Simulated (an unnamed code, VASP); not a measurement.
# Ga27HN27 (start site: H_i (antibonding, by N)) in two plane-wave programs, part 2 of 2

Aim: how closely do two programs agree when they are given the same cell, functional and k mesh? Of the first pair: The structure shown is the start of the unnamed-code relaxation below; VASP solves that cell, so the two are compared at the walk's first step.

VASP 6.6.1 and the unnamed code.

So far: The starting structure; the unnamed code: relaxation, r2SCAN.

### Step 3. VASP: single point, r2SCAN, start cell, pair 1

Level of this step: r2SCAN; plane waves and PAW (Ga_d, N, H) (VASP).

The same cell, functional and mesh now go to VASP, with its own data sets.

Lines of VASP's logs that name or quote its potential files are left out.

INCAR

```
SYSTEM = Ga27HN27
PREC = Accurate
ENCUT = 580
EDIFF = 1E-06
NELM = 120
ISMEAR = 0
SIGMA = 0.01
LREAL = Auto
ALGO = Normal
METAGGA = R2SCAN
LASPH = .TRUE.
NELECT = 488
NBANDS = 283
LORBIT = 11
LWAVE = .FALSE.
LCHARG = .FALSE.
ISIF = 2
ISYM = 0
GGA_COMPAT = .FALSE.
EFERMI = MIDGAP
LMIXTAU = .TRUE.
```

POSCAR

```
Ga27HN27
1.0
    0.0000000000      6.7471812000      6.7471812000
    6.7471812000      0.0000000000      6.7471812000
    6.7471812000      6.7471812000      0.0000000000
Ga N H
27 27 1
Direct
    0.9944977022      0.0049192395      0.0006604239
    0.0000135612      0.0006756155      0.3381955267
    0.0006871759      0.0015626526      0.6705151923
    0.9994175345      0.3275080266      0.0034423264
    0.0003475525      0.3290517824      0.3315105870
    0.9989208827      0.3373161225      0.6611116358
    0.0035867571      0.6694568244      0.9941721589
    0.9993133429      0.6692348799      0.3371925153
    0.0021738708      0.6616637923      0.6713337564
    0.3385868754      0.9975743945      0.0015384202
    0.3327180542      0.0062243771      0.3307055100
    0.3342409864      0.9976441273      0.6722637744
    0.3344273606      0.3358137173      0.0027503337
    0.3380679920      0.3342800398      0.3277121118
    0.3380991902      0.3279138998      0.6658493920
    0.3337656768      0.6651150113      0.9954756662
    0.3286679925      0.6705082265      0.3367495896
    0.3317131160      0.6717832774      0.6680805460
    0.6690422068      0.0046828444      0.9953678434
    0.6704032937      0.9976445719      0.3284923636
    0.6652504012      0.0059660470      0.6662579330
    0.6621762285      0.3373005604      0.9971894930
    0.6717036145      0.3351562575      0.3310635855
    0.6687122172      0.3293700635      0.6716989459
    0.6705285312      0.6628091595      0.9964537043
    0.6656535325      0.6675870807      0.3385293699
    0.6657415692      0.6728113364      0.6652146825
    0.0769800728      0.0848768520      0.0851889823
    0.0877851776      0.0860287404      0.4141632509
    0.0787321378      0.0826768962      0.7557507126
    0.0780269544      0.4206832329      0.0817654045
    0.0839437957      0.4218207449      0.4161681622
    0.0850741195      0.4103582545      0.7531938671
    0.0831419052      0.7460735603      0.0814563125
    0.0862726200      0.7441351953      0.4161798708
    0.0832205307      0.7523289874      0.7440430087
    0.4180877045      0.0861255216      0.0769708838
    0.4163366770      0.0880975303      0.4111121249
    0.4124090368      0.0884318180      0.7472949593
    0.4124916639      0.4146596804      0.0891026908
    0.4104514045      0.4172656575      0.4197539559
    0.4143313211      0.4129955040      0.7500077958
    0.4178753195      0.7549863193      0.0824041157
    0.4105738260      0.7539083136      0.4175019044
    0.4195469806      0.7510176991      0.7524090949
    0.7476619273      0.0829225544      0.0799379006
    0.7539841971      0.0867462993      0.4128353630
    0.7472749509      0.0826467355      0.7471672022
    0.7499766717      0.4226946654      0.0808554689
    0.7445527771      0.4167873096      0.4169801309
    0.7441842528      0.4161327400      0.7526058438
    0.7483943813      0.7458553951      0.0831567262
    0.7440848039      0.7524379218      0.4203974839
    0.7522040463      0.7547944614      0.7476366575
    0.4558404330      0.2828556020      0.4620814096
```

KPOINTS

```
Points of the shifted mesh
8
Reciprocal
 0.2500000000  0.2500000000  0.2500000000 1
 0.2500000000  0.2500000000  0.7500000000 1
 0.2500000000  0.7500000000  0.2500000000 1
 0.2500000000  0.7500000000  0.7500000000 1
 0.7500000000  0.2500000000  0.2500000000 1
 0.7500000000  0.2500000000  0.7500000000 1
 0.7500000000  0.7500000000  0.2500000000 1
 0.7500000000  0.7500000000  0.7500000000 1
```

Potentials, in the order of the species: Ga_d, N and H (PBE family, release 64).

On the command line:

```sh
> export OMP_NUM_THREADS=4
> mpirun -np 1 vasp_std
```

Numbers of over 12 decimals in the logs are rounded to 6 here.

Output:

```text
[banner, memory and clock lines left out]
running    1 mpi-ranks, on    1 nodes
[...]
Offloading initialized ...    1 GPUs detected
[...]
|                                                                             |
|               ----> ADVICE to this user running VASP <----                  |
|                                                                             |
|     You enforced a specific xc type in the INCAR file but a different       |
|     [... a line on the potential file left out ...]
|     I HOPE YOU KNOW WHAT YOU ARE DOING!                                     |
|                                                                             |

 LDA part: xc-table for (None), standard interpolation
 POSCAR, INCAR and KPOINTS ok, starting setup
[...]
entering main loop
       N       E                     dE             d eps       ncg     rms          rms(c)
DAV:   1     0.979910195237E+04    0.97991E+04   -0.18841E+05  4656   0.354E+03
DAV:   2     0.201368273614E+04   -0.77854E+04   -0.74167E+04  4528   0.104E+03
DAV:   3    -0.312118983797E+03   -0.23258E+04   -0.21965E+04  5312   0.359E+02
DAV:   4    -0.668002721179E+03   -0.35588E+03   -0.34346E+03  4936   0.138E+02
DAV:   5    -0.716500583607E+03   -0.48498E+02   -0.47979E+02  7608   0.497E+01BRMIX: very serious problems
 the old and the new charge density differ
 old charge density:   487.00000 new  488.00000
    0.382E+01
DAV:   6    -0.575721266513E+03    0.14078E+03   -0.15850E+02  7008   0.644E+01    0.116E+01
DAV:   7    -0.580219062021E+03   -0.44978E+01   -0.48640E+01  5152   0.175E+01    0.959E+00
DAV:   8    -0.580656654747E+03   -0.43759E+00   -0.55051E+00  5392   0.306E+01    0.300E+00
DAV:   9    -0.580712554062E+03   -0.55899E-01   -0.16684E+00  5520   0.115E+01    0.162E+00
[...]
DAV:  19    -0.580667129847E+03   -0.60100E-05   -0.20268E-06  3216   0.411E-02    0.379E-03
DAV:  20    -0.580667134460E+03   -0.46125E-05   -0.42150E-06  4040   0.203E-02    0.229E-03
DAV:  21    -0.580667133864E+03    0.59632E-06   -0.29028E-06  3152   0.132E-02
   1 F= -.58066713E+03 E0= -.58066713E+03  d E =-.856342E-99
```

Hardware: 1 × NVIDIA H100 80GB HBM3 (shared with other runs) with 1 MPI rank × 4 threads of AMD EPYC 7R13 (Zen 3), shared host.

From OUTCAR (step 3):

```text
  Total       33.7565642     34.0601870     33.0370708      5.7663085      2.1740074      4.5648558
  in kB       88.0383113     88.8301703     86.1618470     15.0387362      5.6698881     11.9053051
  external PRESSURE =      87.6767762 kB  Pullay stress =       0.0000000 kB

 POSITION                                       TOTAL-FORCE (eV/Angst)
 -----------------------------------------------------------------------------------
      0.03765      6.71451      6.74325        -0.510536      0.801174     -0.385370
      2.28642      2.28196      0.00465        -0.762348      0.012202      0.074429
      4.53463      4.52872      0.01518        -0.564162     -0.662299     -0.198075
      2.23298      6.76648      8.95301         0.244379     -0.280994      0.751498
      4.45693      2.23911      2.22252         1.046215     -0.394886      0.857398
      6.73657     11.20054      9.01583         0.294358      0.649645     -0.423807
     11.22481      6.73206      4.54115         0.263246     -0.397649     -1.037655
      6.79055      9.01765     11.25800        -0.928676     -1.009023     -0.240595
      8.99398      4.54428      4.47903        -0.387169     -0.391947     -0.066410
      6.74120      2.29489      9.01532         0.450526     -1.126754     -0.338811
      2.27333      4.47624      2.28691        -0.781627      0.041850     -0.062853
     11.26717      6.79107      8.98647        -0.156742     -1.213293     -0.057704
      2.28435      2.27500      4.52224        -0.628251     -1.212454     -0.896748
      4.46658      4.49214      4.53645        -0.105049     -2.185899     -1.976722
[...]
-----------------------------------------------------------------------------------
    total drift:                               -0.020718      0.066604      0.024476

  FREE ENERGIE OF THE ION-ELECTRON SYSTEM (eV)
  ---------------------------------------------------
  free  energy   TOTEN  =      -580.6671338636 eV

  energy  without entropy=     -580.6671338636  energy(sigma->0) =     -580.66713386

[... 2 further parts left out ...]
```

The gap is read on the k-mesh alone, so it is an upper bound where the band edges lie off the mesh.

### Step 4. Differences

Known differences besides the potentials themselves: VASP keeps PBE cores, the unnamed code makes them for the functional; fixed occupations in the unnamed code, narrow Gaussian smearing in VASP; the cutoff is 500 eV in the unnamed code and 580 eV in VASP (PREC = Accurate, projectors in real space). Total energies have different zeros and are not compared.

Forces on 10 of the 55 atoms, those with the largest forces and the largest differences (eV/Å; atoms numbered as in POSCAR):

| atom | unnamed code x, y, z | VASP x, y, z |
| --- | --- | --- |
| Ga10 | 0.429, -1.092, -0.331 | 0.451, -1.127, -0.339 |
| Ga13 | -0.622, -1.204, -0.884 | -0.628, -1.212, -0.897 |
| Ga14 | -0.107, -2.166, -1.944 | -0.105, -2.186, -1.977 |
| Ga15 | 3.515, 0.487, -1.074 | 3.553, 0.490, -1.080 |
| Ga17 | 0.106, -0.852, 1.405 | 0.083, -0.850, 1.425 |
| Ga19 | -0.802, 0.051, -1.411 | -0.822, 0.056, -1.432 |
| Ga23 | -0.999, 0.078, 1.217 | -1.015, 0.076, 1.218 |
| N41 | -0.847, 0.645, 0.364 | -0.797, 0.588, 0.445 |
| N49 | -0.785, 0.081, -1.289 | -0.802, 0.079, -1.307 |
| H55 | -0.523, 0.411, 0.110 | -0.574, 0.457, 0.064 |

The forces differ by 17 meV/Å r.m.s., which is 2.3 % of the r.m.s. force of 0.738 eV/Å (both taken over all components). The cell carries a charge of -1 e against a uniform background, so its pressure also hangs on how the neutralising background is counted, and in a defect's cell a gap may be the spacing between its levels.

### Step 5. The unnamed code: relaxation, r2SCAN

This run makes the geometry at which the two programs are then compared.

The structure compared here is the end of the unnamed-code relaxation.

This is the run of step 2 again, met here at its other cell.

### Step 6. VASP: single point, r2SCAN, relaxed atoms in a fixed cell, pair 2

The same cell, functional and mesh now go to VASP, with its own data sets.

INCAR is that of step 3.

POSCAR

```
Ga27HN27
1.0
    0.0000000000      6.7471812000      6.7471812000
    6.7471812000      0.0000000000      6.7471812000
    6.7471812000      6.7471812000      0.0000000000
Ga N H
27 27 1
Direct
    0.9986216952      0.0051494567      0.9989119464
    0.0005001379      0.0041666149      0.3309594551
    0.9986282453      0.0051403849      0.6638752663
    0.9976510944      0.3393830252      0.9979832325
    0.9975693644      0.3394106979      0.3314958907
    0.9986566488      0.3377216458      0.6650444934
    0.9975464171      0.6733855375      0.9978138471
    0.0000518260      0.6730073831      0.3321481138
    0.0000500911      0.6729909434      0.6613674755
    0.3306641706      0.0041252315      0.0008568485
    0.3306219885      0.0042712906      0.3308972168
    0.3316117104      0.0011912506      0.6669175746
    0.3312220697      0.3394253584      0.9978656718
    0.3281970283      0.3376080443      0.3285073618
    0.3282563796      0.3377740693      0.6719278502
    0.3318558853      0.6730107762      0.0002925421
    0.3362046189      0.6583579890      0.3362053257
    0.3318681184      0.6730646203      0.6613495876
    0.6635923675      0.0051509599      0.9989106169
    0.6666351557      0.0012466565      0.3318847486
    0.6665867533      0.0012728247      0.6668254672
    0.6647685675      0.3377328220      0.9989237649
    0.6712081976      0.3380886573      0.3286146765
    0.6647883840      0.3377540703      0.6650628251
    0.6612015017      0.6730143065      0.0002043377
    0.6611338231      0.6730856553      0.3321489401
    0.6650051944      0.6710402918      0.6652719064
    0.0806844453      0.0906362502      0.0809787818
    0.0806453829      0.0906709258      0.4142467879
    0.0813336316      0.0878710475      0.7486642940
    0.0809429804      0.4230791588      0.0812254712
    0.0801486926      0.4223419095      0.4153146825
    0.0801427907      0.4223028610      0.7486557161
    0.0813202733      0.7554035379      0.0816013669
    0.0770102524      0.7604919466      0.4145291374
    0.0813291186      0.7553954746      0.7482160161
    0.4139604623      0.0906784034      0.0809319011
    0.4140208309      0.0819016566      0.4143142830
    0.4139352115      0.0819943611      0.7564200339
    0.4150388131      0.4223407827      0.0804535658
    0.4498896576      0.3153152201      0.4505150201
    0.4150809450      0.4223958918      0.7485597760
    0.4143609571      0.7604893919      0.0771358153
    0.4143347911      0.7607765168      0.4145498190
    0.4150852048      0.7519443747      0.7497661551
    0.7483768692      0.0878940370      0.0816158565
    0.7560609134      0.0821739679      0.4141733554
    0.7483924903      0.0879009810      0.7486638533
    0.7483295135      0.4223195729      0.0804605458
    0.7482596368      0.4224146209      0.4153495227
    0.7485020780      0.4204595150      0.7487777483
    0.7479618903      0.7553930230      0.0815982850
    0.7495181608      0.7519983504      0.4153575712
    0.7495284745      0.7519874894      0.7496979507
    0.4930052047      0.1857766421      0.4936081257
```

KPOINTS is that of step 3.

Output:

```text
[banner, memory and clock lines left out]
running    1 mpi-ranks, on    1 nodes
[...]
Offloading initialized ...    1 GPUs detected
[...]
[... a notice as in an earlier step ...]

 LDA part: xc-table for (None), standard interpolation
 POSCAR, INCAR and KPOINTS ok, starting setup
[...]
entering main loop
       N       E                     dE             d eps       ncg     rms          rms(c)
DAV:   1     0.982200408401E+04    0.98220E+04   -0.18830E+05  4640   0.354E+03
DAV:   2     0.201614297739E+04   -0.78059E+04   -0.74397E+04  4528   0.104E+03
DAV:   3    -0.314912472442E+03   -0.23311E+04   -0.22008E+04  5328   0.358E+02
DAV:   4    -0.669606336333E+03   -0.35469E+03   -0.34291E+03  4912   0.138E+02
DAV:   5    -0.718180880978E+03   -0.48575E+02   -0.48082E+02  7560   0.496E+01BRMIX: very serious problems
 the old and the new charge density differ
 old charge density:   487.00000 new  488.00000
    0.381E+01
DAV:   6    -0.578355041938E+03    0.13983E+03   -0.15987E+02  6992   0.633E+01    0.118E+01
DAV:   7    -0.582645599461E+03   -0.42906E+01   -0.46425E+01  5144   0.176E+01    0.958E+00
DAV:   8    -0.583071787104E+03   -0.42619E+00   -0.49240E+00  5296   0.251E+01    0.298E+00
DAV:   9    -0.583132477534E+03   -0.60690E-01   -0.16009E+00  5440   0.119E+01    0.127E+00
[...]
DAV:  18    -0.583139388506E+03   -0.17344E-05   -0.84009E-05  6248   0.496E-02    0.129E-02
DAV:  19    -0.583139387643E+03    0.86267E-06   -0.24157E-05  6120   0.288E-02    0.127E-02
DAV:  20    -0.583139387325E+03    0.31796E-06   -0.34809E-06  3688   0.184E-02
   1 F= -.58313939E+03 E0= -.58313939E+03  d E =0.000000E+00
```

Hardware: 1 × NVIDIA H100 80GB HBM3 (shared with other runs) with 1 MPI rank × 4 threads of AMD EPYC 7R13 (Zen 3), shared host.

OUTCAR, selected parts (step 6):

```text
  Total       27.4136546     27.3729306     27.4377006     -3.5688450     -3.6348459      3.5046259
  in kB       71.4957791     71.3895693     71.5584917     -9.3076737     -9.4798066      9.1401880
  external PRESSURE =      71.4812800 kB  Pullay stress =       0.0000000 kB

 POSITION                                       TOTAL-FORCE (eV/Angst)
 -----------------------------------------------------------------------------------
      6.77458     13.47772      6.77263         0.003242      0.001668      0.001790
      2.26116      2.23642      0.03149         0.007417     -0.003322      0.015567
      4.51397     11.21721      6.77261        -0.000237     -0.001397     -0.004760
      9.02345     13.46491      9.02121         0.005011     -0.009638      0.002020
      4.52673      8.96744      9.02085         0.001049     -0.001718     -0.002969
      6.76584     11.22529      9.01679         0.001676     -0.007487      0.003236
     11.27589     13.46306     11.27408        -0.007220     -0.008909     -0.007564
      6.78197      2.24141      4.54125        -0.002716     -0.001965     -0.002048
      9.00316      4.46270      4.54113         0.003118      0.012685     -0.001358
      0.03361      2.23683      2.25888         0.011396     -0.006016      0.005306
      2.26144      4.46339      2.25959         0.008453     -0.010043      0.004356
      4.50785      6.73726      2.24548        -0.003267      0.000446      0.005918
      9.02294      8.96760      4.52498        -0.001337     -0.000529     -0.002051
      4.49440      4.43090      4.49231         0.003911     -0.023170      0.001667
[...]
-----------------------------------------------------------------------------------
    total drift:                                0.015156     -0.009987     -0.000478

  FREE ENERGIE OF THE ION-ELECTRON SYSTEM (eV)
  ---------------------------------------------------
  free  energy   TOTEN  =      -583.1393873254 eV

  energy  without entropy=     -583.1393873254  energy(sigma->0) =     -583.13938733

[... 2 parts as in an earlier step ...]
```

The run ends at a pressure of 7.15 GPa, with forces up to 0.083 eV/Å.

### Step 7. Side by side

Both answers:

| quantity | unnamed code | VASP | difference |
| --- | --- | --- | --- |
| gap on the k mesh (eV) | 0.480 | 0.472 | +0.008 |

The largest component of a force difference here is 48 meV/Å. A gap on the mesh is an upper bound, since the band edges may lie between its points. The cell carries a charge of -1 e against a uniform background, so its pressure also hangs on how the neutralising background is counted, and in a defect's cell a gap may be the spacing between its levels.

### Step 8. Results

```yaml
r_m_s_force_difference_single_point_r2scan_start_cell_pair_1: 2.3 % of the r.m.s. force
difference_in_gap_on_the_k_mesh_single_point_r2scan_relaxed_atoms_in_a_fixed_cell_pair_2: 0.0083 eV
r_m_s_force_difference_single_point_r2scan_relaxed_atoms_in_a_fixed_cell_pair_2: 12 meV/Å
```

**Reading.** The r.m.s. force difference is 12 meV/Å (single point, r2SCAN, relaxed atoms in a fixed cell, pair 2), at about the 12 meV/Å picked in this series as the mark of a large difference. How closely two codes agree says nothing of how well the functional describes the real material.

[Lines on the potential files, build, host, timing and source positions are cut from VASP's logs without a mark.]

[Logs are printed without paths, hosts, clocks, repeated set-up lines and the standing remarks that a program may print on its own settings, such as how far it seeks lower states.]

[Hosts, paths, dates, database ids (printed as entryN), source tags and the programs' standing remarks are cut or masked in the printed files.]

[VASP runs that did not converge can be left out without a line of their own.]
